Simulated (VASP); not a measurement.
A convergence study with VASP on FePt (space group no. 123 when undisturbed): a few settings are varied, all else stays as given below, so the limit is that of these other settings. One atom is moved off its site, so that forces are finite.

```
CELL_PARAMETERS angstrom
      2.73360     0.00000     0.00000
      0.00000     2.73360     0.00000
      0.00000     0.00000     3.72855
ATOMIC_POSITIONS crystal
  Fe 0.00000 0.00000 0.01341
  Pt 0.50000 0.50000 0.50000
```
Starting moments (μB, in the order of the record's atoms Fe Pt): 3.0 0.0.

All values below come from PBE GGA, VASP's PBE PAW potentials (set 64) (plane waves; VASP). The last row used: 300 eV cut-off, 20×20×15 Γ-centred mesh, Fermi-Dirac smearing of 0.010 eV, potentials Fe Pt. SIGMA is the Fermi-Dirac width in eV, and E is VASP's energy extrapolated to zero smearing, not the free energy; the extrapolation is unreliable at large widths.

| setting | E (eV/atom) | pressure (GPa) | largest force (eV/Å) | moment (μB) | irreducible k-points |
|---|---|---|---|---|---|
| SIGMA = 1.0 | -7.4970 | 9.77 | 0.408 | 0.000 | 528 |
| SIGMA = 0.5 | -7.3325 | 1.17 | 0.374 | 2.401 | 528 |
| SIGMA = 0.3 | -7.3809 | 1.26 | 0.392 | 3.090 | 528 |
| SIGMA = 0.2 | -7.3961 | 1.16 | 0.402 | 3.249 | 528 |
| SIGMA = 0.1 | -7.4029 | 0.89 | 0.416 | 3.304 | 528 |
| SIGMA = 0.05 | -7.4034 | 0.59 | 0.422 | 3.300 | 528 |
| SIGMA = 0.02 | -7.4034 | 0.49 | 0.424 | 3.292 | 528 |
| SIGMA = 0.01 | -7.4034 | 0.59 | 0.423 | 3.287 | 528 |

Left out are rungs that failed or repeat a setting and relaxations that didn't move; long series are thinned to 24 rows.

The structure is a typed FePt crystal (space group no. 123). The cell was not relaxed at this level, it is distorted from the ideal structure.
